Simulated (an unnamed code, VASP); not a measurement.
## Cross-check of Ta2NF2 between VASP and the unnamed code

Aim: how closely do two programs agree when they are given the same cell, functional and k mesh? The cell is taken from a series of runs on this material, whose earlier steps may have relaxed, scaled, displaced or heated it; both programs get it as it stands.

Program: the unnamed code. Level of theory: plane waves, with VASP 6.6.1 beside it; PBE. Results are calculated unless marked as measured.

## Step 1: The starting structure

The cell holds 10 atoms: 2 N, 4 Ta and 4 F. Its edges and angles: a = 3.302 Å, b = 5.720 Å, c = 33.200 Å, α = 90.0°, β = 90.0°, γ = 90.0°. It derives from Ta2NF2. Vacuum lies along c.

## Step 2: unnamed code: single point, PBE, pair 1

The unnamed code runs on its PAW soft_1 files.

A single point takes one fixed geometry, so differences don't come from the geometry; what else differs is listed under the comparison.

input.yaml reads:

```yaml
crystal:
  lattice:
    - [3.3022391433, 0.0, 0.0]
    - [0.0, 5.7196459749, 0.0]
    - [0.0, 0.0, 33.2]
  atoms:
    - { symbol: "N", position: [0.5, 0.4810010563, 0.2880517379] }
    - { symbol: "N", position: [0.0, 0.0189989437, 0.3143579007] }
    - { symbol: Ta, position: [0.0, 0.3602174668, 0.3306476403] }
    - { symbol: Ta, position: [0.5, 0.8064491998, 0.3314774299] }
    - { symbol: Ta, position: [0.5, 0.1397825332, 0.2717619983] }
    - { symbol: Ta, position: [1.0, 0.6935508002, 0.2709322087] }
    - { symbol: F, position: [0.5, 0.1759956335, 0.36632824] }
    - { symbol: F, position: [1.0, 0.6573376999, 0.3760212759] }
    - { symbol: F, position: [0.0, 0.3240043665, 0.2360813986] }
    - { symbol: F, position: [0.5, 0.8426623001, 0.2263883627] }
  periodic: [true, true, false]
kpoints:
  mp_grid: { grid: [12, 6, 1] }
hamiltonian:
  xc: pbe
  pseudopotentials: { kind: paw, paw: { folder: soft_1 } }
scf:
  occupations: { method: methfessel_paxton, width: 0.2 }
output:
  forces: true
  stress: true
  eigenvalues: true
```

Command:

```console
$ dft run input.yaml --threads 8 --pin off --max-ram 16384MiB --backend cpu --events-out ev --progress --plain --runs-dir out
```

Numbers of over 12 decimals in the logs are rounded to 6 here.

The program printed:

```text
Engine: dft, aarch64-unknown-linux-gnu
Pseudopotentials: kind: paw
Pseudopotential: N, paw, valence charge 5, recommended cutoff 420 eV (normal), soft_1/N.paw
Pseudopotential: Ta, paw, valence charge 13, recommended cutoff 420 eV (normal), soft_1/Ta.paw
Pseudopotential: F, paw, valence charge 7, recommended cutoff 420 eV (normal), soft_1/F.paw
Functional definition: PBE
  parameter kappa = 0.804
  parameter beta = 0.066725
  exchange = pbe_x(kappa = kappa, mu = beta*pi^2/3)
  correlation = pbe_c(beta = beta)
Crystal: 10 atoms, lattice volume = 627.070 Å³
Basis set: ecut = 420 eV, 12287 PW (Γ), exchange–correlation on 48×80×450 points (8 copies of the dense FFT grid, shifted against one another)
Bands: 55, of which v1, the nominal top of the filled ones, is band 45 counted from 1 (44 counted from 0)
Symmetry: 4 space group operations
Space group: P21/m (ITA 11), of the structure as read, at distance tolerance 8.6e-5 Å
k-points: 28 of 72
Non-local potential: N, projectors of the file, l = 0: 2, l = 1: 2, l = 2: 1
Non-local potential: Ta, projectors of the file, l = 0: 3, l = 1: 2, l = 2: 2, l = 3: 1
Non-local potential: F, projectors of the file, l = 0: 2, l = 1: 2, l = 2: 1
PAW form: soft (Blöchl's): semilocal exchange-correlation on the pseudo side does not see the compensation charge
PAW one-centre angular grid: N, 110 points (default); XC on 64 Gauss nodes
PAW one-centre angular grid: Ta, 590 points (default); XC on 64 Gauss nodes
PAW one-centre angular grid: F, 110 points (default); XC on 64 Gauss nodes
Initial density: superposition of atomic densities (neutral atoms: chi_scale 0, normalization atom)
Initial wavefunctions: pseudopotential atomic-orbital guess
Functional: x = pbe(κ = 0.804, μ = 0.219515), c = pbe(β = 0.066725)
SCF iter   1: F=—  HF=-43744.964068 eV  |F-HF|=—  |Δ(HF+E_count)|=         —  Δρ=5.55e-2  dr2=2.61e1  ethr=3.10e-3  ⟨swp⟩=10.0  Hψ=9690  notcnv=0
preconditioner: auto → LDOS  [metal: Δε(μ)=0.027 eV  Ē_g=9.796 eV  σ=0.200 eV  W_gap=0.11  n_scr=64 (ndim 8)  ℏωp=10.5 eV  f_vac=0.775  D(μ)=2.35/eV (n_scr^D=8)  β→1.0]
SCF iter   2: F=—  HF=-43743.958853 eV  |F-HF|=—  |Δ(HF+E_count)|=    1.01e0  S|Δr|=    0.00e0  Δρ=6.33e-2  dr2=2.18e1  ethr=3.10e-3  ⟨swp⟩=7.6  Hψ=5847  notcnv=0  defer=91
SCF iter   3: F=—  HF=-43738.318051 eV  |F-HF|=—  |Δ(HF+E_count)|=    5.64e0  S|Δr|=    0.00e0  Δρ=6.26e-3  dr2=2.07e-1  ethr=3.10e-3  ⟨swp⟩=5.5  Hψ=4903  notcnv=0  defer=79
SCF iter   4: F=—  HF=-43738.281271 eV  |F-HF|=—  |Δ(HF+E_count)|=   3.68e-2  S|Δr|=    0.00e0  Δρ=1.38e-3  dr2=1.10e-2  ethr=2.30e-4  ⟨swp⟩=3.0  Hψ=3345  notcnv=0  defer=78
SCF iter   5: F=—  HF=-43738.285382 eV  |F-HF|=—  |Δ(HF+E_count)|=   4.11e-3  S|Δr|=    0.00e0  Δρ=4.00e-4  dr2=6.02e-4  ethr=1.22e-5  ⟨swp⟩=3.0  Hψ=3462  notcnv=0  defer=78
SCF iter   6: F=—  HF=-43738.285758 eV  |F-HF|=—  |Δ(HF+E_count)|=   3.76e-4  S|Δr|=    0.00e0  Δρ=1.43e-4  dr2=8.38e-5  ethr=6.69e-7  ⟨swp⟩=3.7  Hψ=3698  notcnv=0  defer=78
SCF iter   7: F=—  HF=-43738.285590 eV  |F-HF|=—  |Δ(HF+E_count)|=   1.68e-4  S|Δr|=    0.00e0  Δρ=3.87e-5  dr2=7.39e-6  ethr=9.31e-8  ⟨swp⟩=3.1  Hψ=3174  notcnv=0  defer=78
SCF iter   8: F=—  HF=-43738.285597 eV  |F-HF|=—  |Δ(HF+E_count)|=   6.60e-6  S|Δr|=    0.00e0  Δρ=1.19e-5  dr2=6.08e-7  ethr=8.21e-9  ⟨swp⟩=3.6  Hψ=3561  notcnv=0  defer=78
SCF iter   9: F=-43738.285598 eV  HF=-43738.285598 eV  |F-HF|=2.48e-7  |Δ(HF+E_count)|=   1.18e-6  S|Δr|=    0.00e0  Δρ=3.73e-6  dr2=5.84e-8  ethr=1.11e-10  ⟨swp⟩=26.3  Hψ=12878  notcnv=0
SCF 1 converged in 9 iterations: F = -43738.285598 eV  dr2 = 5.84e-8
  greatest PAW one-centre occupation: 0.999 electrons in one spin orbital (limit 2), on the Ta atom at site 5 (counted from 0), in its partial waves of l = 0
SCF converged after 9 iterations
Stability not checked: this state was not tested for a lower state beside it, because cold or Methfessel-Paxton smearing, or corrected tetrahedra, fill the levels in a way that the test cannot read (fill_not_monotonic; see scf.lower_state_search)
Free energy (F): -43738.285598 eV
Harris-Foulkes:  -43738.285598 eV  (|F-HF|=2.48e-7)
Internal energy: -43738.278569 eV  (E = F + TS)
E sigma→0 (E₀):  -43738.283841 eV
Entropy (-TS):   -0.007029 eV (-0.703 meV/atom)
Fermi energy:    -4.083661 eV
--- Per-component energies (eV) ---
  E_band       = -2315.011360
  E_kinetic    = 2628.118355
  E_local      = -256722.377359  (includes V_loc(G=0)·N_el)
  E_nonlocal   = 374.132111
  E_hartree    = 126813.976432
  E_xc         = -1712.172214
  E_vxc        = -1480.831806  (∫ρ·V_xc dr)
  E_paw        = -34293.353872  (= ΣΔE_a)
  E_vpaw       = -742.005921  (= ΣTr[D̂ρ^β])
  E_aug_tail   = 0.005002  (compensation charges beyond the density's cutoff)
  E_ewald      = 119173.392976
  E_smearing   = -0.007029  (= −TS)
  E_closure    = 0.000000  (closes the sum)
  Σ components = -43738.285598   (vs F -43738.285598, Δ=0.00e0)
--- Forces (eV/Å), atoms counted from 1 ---
  atom   1  N      0.00000000     0.68572534     1.59336597
  atom   2  N      0.00000000    -0.68572534    -1.59336597
  atom   3  Ta     0.00000000     0.63655992     0.79110110
  atom   4  Ta     0.00000000     0.14122577     2.04575202
  atom   5  Ta     0.00000000    -0.63655992    -0.79110110
  atom   6  Ta     0.00000000    -0.14122577    -2.04575202
  atom   7  F      0.00000000     0.45443361     0.59606735
  atom   8  F      0.00000000    -0.10027065    -0.40410612
  atom   9  F      0.00000000    -0.45443361    -0.59606735
  atom  10  F      0.00000000     0.10027065     0.40410612
  max |Σ_I F_I| component: 4.44e-16 eV/Å
--- 2D stress c σ (N/m, compression-positive) ---
       -5.114620       0.000000       0.000000
        0.000000      -1.484213       0.000000
        0.000000       0.000000       0.000000
  P = ½ c Tr σ = -3.2994 N/m
--- Band table (eV; the first three rows and the last of 28) ---
  k-point 0: bands = [... 41 lower, -5.9734, -5.8428, -4.9331, -4.7337, -3.8844, -3.7652, -3.5089, -2.7680, ... 6 higher]
  k-point 1: bands = [... 41 lower, -6.0739, -5.9241, -5.0152, -4.4028, -3.9488, -3.9381, -3.6662, -2.4854, ... 6 higher]
  k-point 2: bands = [... 41 lower, -6.2358, -5.7405, -5.1260, -4.6874, -4.6068, -3.5215, -3.1447, -2.5040, ... 6 higher]
  k-point 27: bands = [... 41 lower, -7.0372, -4.0275, -4.0275, -3.9274, -3.9274, -2.9305, -2.9305, -1.9129, ... 6 higher]
  ° read free of the cell's end (the report's vacuum.weakly_bound_levels)
```

Elapsed: 12 s, on 8 threads of Arm Neoverse V2, shared host; peak memory 2.2 GiB.

## Step 3: VASP: single point, PBE, pair 1

The same cell, functional, mesh and smearing now go to VASP, with its own data sets.

Lines of VASP's logs that name or quote its potential files are left out.

INCAR reads:

```
SYSTEM = Ta2NF2
PREC = Accurate
ENCUT = 520
EDIFF = 1E-06
NELM = 120
ISMEAR = 1
SIGMA = 0.2
LREAL = .FALSE.
ALGO = Normal
GGA = PE
NBANDS = 51
LASPH = .TRUE.
LORBIT = 11
LWAVE = .FALSE.
LCHARG = .FALSE.
ISIF = 2
LDIPOL = .TRUE.
IDIPOL = 3
DIPOL = 0.5 0.5 0.301
LVHAR = .TRUE.
GGA_COMPAT = .FALSE.
NELMDL = -8
KPAR = 4
```

POSCAR reads:

```
Ta2NF2
1.0
    3.3022391433      0.0000000000      0.0000000000
    0.0000000000      5.7196459749      0.0000000000
    0.0000000000      0.0000000000     33.2000000000
N Ta F
2 4 4
Direct
    0.5000000000      0.4810010563      0.2880517379
    0.0000000000      0.0189989437      0.3143579007
    0.0000000000      0.3602174668      0.3306476403
    0.5000000000      0.8064491998      0.3314774299
    0.5000000000      0.1397825332      0.2717619983
    0.0000000000      0.6935508002      0.2709322087
    0.5000000000      0.1759956335      0.3663282400
    0.0000000000      0.6573376999      0.3760212759
    0.0000000000      0.3240043665      0.2360813986
    0.5000000000      0.8426623001      0.2263883627
```

KPOINTS reads:

```
Automatic mesh
0
Gamma
12 6 1
0 0 0
```

PAW data sets: N, Ta_pv and F (PBE family, release 64).

Command:

```console
$ mpirun -np 4 vasp_std
```

The program printed:

```text
[banner, memory and clock lines left out]
running    4 mpi-ranks, on    1 nodes
 distrk:  each k-point on    1 cores,    4 groups
 distr:  one band on    1 cores,    1 groups

 POSCAR found type information on POSCAR N TaF
 POSCAR found :  3 types and      10 ions
 LDA part: xc-table for (Slater+PW92), standard interpolation
 POSCAR, INCAR and KPOINTS ok, starting setup
 FFT: planning ... GRIDC
 FFT: planning ... GRID_SOFT
 FFT: planning ... GRID
 WAVECAR not read
 entering main loop
       N       E                     dE             d eps       ncg     rms          rms(c)
DAV:   1     0.787097321585E+03    0.78710E+03   -0.39918E+04  3544   0.128E+03
DAV:   2     0.871027025899E+01   -0.77839E+03   -0.75833E+03  3951   0.324E+02
DAV:   3    -0.931596648787E+02   -0.10187E+03   -0.10054E+03  3397   0.117E+02
DAV:   4    -0.965607137285E+02   -0.34010E+01   -0.33630E+01  3528   0.229E+01
DAV:   5    -0.966755332282E+02   -0.11482E+00   -0.11440E+00  3696   0.365E+00
DAV:   6    -0.966788207820E+02   -0.32876E-02   -0.32816E-02  3568   0.668E-01
DAV:   7    -0.966789870047E+02   -0.16622E-03   -0.16613E-03  3744   0.130E-01
DAV:   8    -0.966789936517E+02   -0.66470E-05   -0.66442E-05  3360   0.269E-02    0.407E+01
DAV:   9    -0.867060786902E+02    0.99729E+01   -0.56936E+01  3678   0.346E+01    0.183E+01
DAV:  10    -0.863720418057E+02    0.33404E+00   -0.60991E+00  3658   0.133E+01    0.864E+00
DAV:  11    -0.863410179012E+02    0.31024E-01   -0.23508E+00  3656   0.973E+00    0.209E+00
DAV:  12    -0.861909680952E+02    0.15005E+00   -0.85995E-01  3693   0.486E+00    0.787E-01
DAV:  13    -0.861806162809E+02    0.10352E-01   -0.75330E-02  3728   0.178E+00    0.368E-01
DAV:  14    -0.861788984421E+02    0.17178E-02   -0.10419E-02  3536   0.532E-01    0.173E-01
[...]
DAV:  22    -0.861791724240E+02   -0.14586E-03   -0.15722E-05  3192   0.189E-02    0.429E-03
DAV:  23    -0.861792405936E+02   -0.68170E-04   -0.17676E-06  2712   0.763E-03    0.298E-03
DAV:  24    -0.861793197069E+02   -0.79113E-04   -0.24621E-06  2466   0.477E-03    0.138E-03
DAV:  25    -0.861793462153E+02   -0.26508E-04   -0.89760E-07  2200   0.344E-03    0.535E-04
DAV:  26    -0.861793550746E+02   -0.88593E-05   -0.23895E-07  2192   0.182E-03    0.378E-04
DAV:  27    -0.861793600184E+02   -0.49438E-05   -0.15078E-07  2104   0.129E-03    0.188E-04
DAV:  28    -0.861793625837E+02   -0.25653E-05   -0.10766E-07  2157   0.861E-04    0.250E-04
DAV:  29    -0.861793631344E+02   -0.55071E-06   -0.31826E-08  2072   0.613E-04
   1 F= -.86179363E+02 E0= -.86177058E+02  d E =-.691565E-02
```

From OUTCAR (step 3):

```text
ion  position               nearest neighbor table
   1  0.500  0.481  0.288-   5 2.03   6 2.13   6 2.13   3 2.28   3 2.28   4 2.35
   2  0.000  0.019  0.314-   3 2.03   4 2.13   4 2.13   5 2.28   5 2.28   6 2.35
   3  0.000  0.360  0.331-   2 2.03   8 2.27   1 2.28   1 2.28   7 2.29   7 2.29   6 2.75   5 2.85
                             5 2.85   4 3.04   4 3.04   4 3.57   4 3.57
   4  0.500  0.806  0.331-   2 2.13   2 2.13   1 2.35   8 2.37   8 2.37   7 2.41   6 2.68   6 2.68
                             5 2.75   3 3.04   3 3.04   3 3.57   3 3.57
   5  0.500  0.140  0.272-   1 2.03  10 2.27   2 2.28   2 2.28   9 2.29   9 2.29   4 2.75   3 2.85
                             3 2.85   6 3.04   6 3.04   6 3.57   6 3.57
   6  0.000  0.694  0.271-   1 2.13   1 2.13   2 2.35  10 2.37  10 2.37   9 2.41   4 2.68   4 2.68
                             3 2.75   5 3.04   5 3.04   5 3.57   5 3.57
   7  0.500  0.176  0.366-   3 2.29   3 2.29   4 2.41
   8  0.000  0.657  0.376-   3 2.27   4 2.37   4 2.37
   9  0.000  0.324  0.236-   5 2.29   5 2.29   6 2.41
  10  0.500  0.843  0.226-   5 2.27   6 2.37   6 2.37

  LATTYP: Found a simple orthorhombic cell.
 ALAT       =     3.3022391433
 B/A-ratio  =     1.7320508076
 C/A-ratio  =    10.0537842837

 Subroutine GETGRP returns: Found  4 space group operations
 (whereof  2 operations were pure point group operations)

The static configuration has the point symmetry C_1h.
 The point group associated with its full space group is C_2h.

 Found     28 irreducible k-points:

   k-points           NKPTS =     28   k-points in BZ     NKDIM =     28   number of bands    NBANDS=     51

   dimension x,y,z NGX =    28 NGY =   48 NGZ =  250
   dimension x,y,z NGXF=    56 NGYF=   96 NGZF=  500

   ENCUT  =  520.0 eV  38.22 Ry    6.18 a.u.   6.14 10.63 61.73*2*pi/ulx,y,z

   NELECT =      82.0000    total number of electrons

 k-points in reciprocal lattice and weights: Automatic mesh
   0.00000000  0.00000000  0.00000000       0.014
   0.08333333  0.00000000  0.00000000       0.028
   0.16666667  0.00000000  0.00000000       0.028
   0.25000000  0.00000000  0.00000000       0.028
   0.33333333  0.00000000  0.00000000       0.028
   0.41666667  0.00000000  0.00000000       0.028
   0.50000000  0.00000000  0.00000000       0.014
   0.00000000  0.16666667  0.00000000       0.028
   0.08333333  0.16666667  0.00000000       0.056
[...]
0.41666667  0.50000000  0.00000000       0.028
   0.50000000  0.50000000  0.00000000       0.014

 dipolmoment           0.000000      0.000000     -0.000003 electrons x Angstroem

 average (electrostatic) potential at core
       1 -72.8753       2 -72.8753       3 -46.1504       4 -45.8970       5 -46.1504
       6 -45.8970       7 -84.0005       8 -84.0290       9 -84.0005      10 -84.0290

 E-fermi :  -2.1147

 k-point     1 :       0.0000    0.0000    0.0000
  band No.  band energies     occupation
    ...
     37      -5.3141      2.00000
     38      -4.0083      2.00000
     39      -3.8784      2.00000
     40      -2.9610      2.00000
     41      -2.7557      2.00006
     42      -1.9084     -0.05620
     43      -1.7939     -0.04577
     44      -1.5440     -0.00041
     45      -0.7922     -0.00000
     46      -0.0843     -0.00000
    ...

 k-point     2 :       0.0833    0.0000    0.0000
  band No.  band energies     occupation
    ...
     37      -5.2389      2.00000
     38      -4.1227      2.00000
     39      -3.7895      2.00000
     40      -3.0620      2.00000
     41      -2.7792      2.00003
     42      -1.8904     -0.06715
     43      -1.8415     -0.06588
     44      -1.6065     -0.00192
     45      -0.4090     -0.00000
     46      -0.3315     -0.00000
    ...

 k-point     3 :       0.1667    0.0000    0.0000
  band No.  band energies     occupation
    ...
     37      -5.1364      2.00000
     38      -4.1711      2.00000
     39      -3.6505      2.00000
     40      -3.4045      2.00000
     41      -3.0675      2.00000
     42      -2.0290      0.34341
     43      -1.4899     -0.00009
     44      -1.2258     -0.00000
     45      -0.6947     -0.00000
     46      -0.1032     -0.00000
    ...

  Total       -5.6618043     -1.2807983      4.9391032      0.0000000      2.4088340      0.0000000
  in kB      -14.4660408     -3.2724691     12.6195228      0.0000000      6.1546265      0.0000000
  external PRESSURE =      -1.7063290 kB  Pullay stress =       0.0000000 kB

  energy-cutoff  :      520.00
  volume of cell :      627.07
      direct lattice vectors                 reciprocal lattice vectors
     3.302239143  0.000000000  0.000000000     0.302824828  0.000000000  0.000000000
     0.000000000  5.719645975  0.000000000     0.000000000  0.174835996  0.000000000
     0.000000000  0.000000000 33.200000000     0.000000000  0.000000000  0.030120482

 POSITION                                       TOTAL-FORCE (eV/Angst)
 -----------------------------------------------------------------------------------
      1.65112      2.75116      9.56332         0.000000      0.699423      1.597538
      0.00000      0.10867     10.43668         0.000000     -0.699423     -1.597538
      0.00000      2.06032     10.97750         0.000000      0.663414      0.803362
      1.65112      4.61260     11.00505         0.000000      0.131242      2.080273
      1.65112      0.79951      9.02250         0.000000     -0.663414     -0.803362
      0.00000      3.96687      8.99495         0.000000     -0.131242     -2.080273
      1.65112      1.00663     12.16210         0.000000      0.442758      0.616079
      0.00000      3.75974     12.48391         0.000000     -0.091641     -0.373874
      0.00000      1.85319      7.83790         0.000000     -0.442758     -0.616079
      1.65112      4.81973      7.51609         0.000000      0.091641      0.373874
 -----------------------------------------------------------------------------------
    total drift:                                0.000000      0.000009     -0.000049

  FREE ENERGIE OF THE ION-ELECTRON SYSTEM (eV)
  ---------------------------------------------------
  free  energy   TOTEN  =       -86.1793631344 eV

  energy  without entropy=      -86.1724474808  energy(sigma->0) =      -86.17705792

 vacuum level on the upper side and lower side of the slab         2.011         2.011

 total charge
# of ion       s       p       d       tot
------------------------------------------
    1        1.243   2.504   0.000   3.747
    2        1.243   2.504   0.000   3.747
    3        0.256   6.166   2.485   8.907
    4        0.280   6.160   2.528   8.969
    5        0.256   6.166   2.485   8.907
    6        0.280   6.160   2.528   8.969
    7        1.737   4.339   0.000   6.076
    8        1.739   4.315   0.000   6.055
    9        1.737   4.339   0.000   6.076
   10        1.739   4.315   0.000   6.055
--------------------------------------------------
tot         10.512  46.970  10.026  67.508

[... 3 further parts left out ...]
```

The run ends at a pressure of -0.17 GPa, with forces up to 2.1 eV/Å.

## Step 4: Comparison

Known differences besides the potentials themselves: the unnamed code cuts the interaction across the vacuum, VASP repeats the sheet with a dipole correction (LDIPOL); the data sets hold 90 valence electrons in the unnamed code (on its PAW soft_1 files) and 82 in VASP; the cutoff is 420 eV in the unnamed code and 520 eV in VASP. Total energies have different zeros and are not compared.

Forces (eV/Å; atoms numbered as in POSCAR):

| atom | unnamed code x, y, z | VASP x, y, z |
| --- | --- | --- |
| N1 | 0.000, 0.686, 1.593 | 0.000, 0.699, 1.598 |
| N2 | 0.000, -0.686, -1.593 | 0.000, -0.699, -1.598 |
| Ta3 | 0.000, 0.637, 0.791 | 0.000, 0.663, 0.803 |
| Ta4 | 0.000, 0.141, 2.046 | 0.000, 0.131, 2.080 |
| Ta5 | 0.000, -0.637, -0.791 | 0.000, -0.663, -0.803 |
| Ta6 | 0.000, -0.141, -2.046 | 0.000, -0.131, -2.080 |
| F7 | 0.000, 0.454, 0.596 | 0.000, 0.443, 0.616 |
| F8 | 0.000, -0.100, -0.404 | 0.000, -0.092, -0.374 |
| F9 | 0.000, -0.454, -0.596 | 0.000, -0.443, -0.616 |
| F10 | 0.000, 0.100, 0.404 | 0.000, 0.092, 0.374 |

The forces differ by 16 meV/Å r.m.s., which is 2.1 % of the r.m.s. force of 0.783 eV/Å (both taken over all components). Where the cell holds vacuum, a pressure given here is an average over it and none of the material.

[end of part 1 of 2]

[Lines on the potential files, build, host, timing and source positions are cut from VASP's logs without a mark.]

[Logs are printed without paths, hosts, clocks, repeated set-up lines and the standing remarks that a program may print on its own settings, such as how far it seeks lower states.]

[Hosts, paths, dates, database ids (printed as entryN), source tags and the programs' standing remarks are cut or masked in the printed files.]

[VASP runs that did not converge can be left out without a line of their own.]
